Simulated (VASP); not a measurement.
OSZICAR of a VASP run on EuS (rock salt):

OSZICAR:
```
       N       E                     dE             d eps       ncg     rms          rms(c)
DAV:   1     0.551326643196E+02    0.55133E+02   -0.52464E+03   858   0.919E+02
DAV:   2    -0.669381212989E+01   -0.61826E+02   -0.57988E+02  1192   0.256E+02
DAV:   3    -0.114794946075E+02   -0.47857E+01   -0.47213E+01  1261   0.578E+01
DAV:   4    -0.115523487891E+02   -0.72854E-01   -0.72688E-01  1222   0.596E+00
DAV:   5    -0.115540368085E+02   -0.16880E-02   -0.16872E-02  1220   0.820E-01    0.156E+01
DAV:   6    -0.113230382488E+02    0.23100E+00   -0.68919E-01  1233   0.507E+00    0.106E+01
DAV:   7    -0.113332534646E+02   -0.10215E-01   -0.14869E-01  1323   0.262E+00    0.252E+00
DAV:   8    -0.113307082581E+02    0.25452E-02   -0.25386E-02  1244   0.109E+00    0.860E-02
DAV:   9    -0.113308465038E+02   -0.13825E-03   -0.61563E-04   987   0.215E-01    0.967E-02
DAV:  10    -0.113309451229E+02   -0.98619E-04   -0.16442E-04  1254   0.974E-02    0.545E-02
DAV:  11    -0.113309394381E+02    0.56849E-05   -0.48357E-05  1238   0.434E-02    0.165E-02
DAV:  12    -0.113309395604E+02   -0.12238E-06   -0.18994E-06  1273   0.119E-02    0.312E-03
DAV:  13    -0.113309395745E+02   -0.14088E-07   -0.35960E-08   674   0.172E-03
   1 F= -.11330940E+02 E0= -.11330940E+02  d E =0.000000E+00
```

**Question.** Which electronic solver shows in the log?

**Answer.** It is blocked Davidson (ALGO = Normal, or the opening steps of other solvers). The INCAR had ALGO = Normal.

**Question.** Can the final energy be trusted as converged?

**Answer.** Self-consistency was reached. It stopped with EDIFF = 1E-7, NELM = 100 (PBEsol GGA, plane waves, VASP's PBE PAW potentials (set 64)). The 4f electrons are frozen in the core of the lanthanide potential, so 4f levels, which can set the real gap, and their magnetism are missing.

The compound is EuS in the rock salt structure. It was relaxed first, which changed the volume by -9 %.
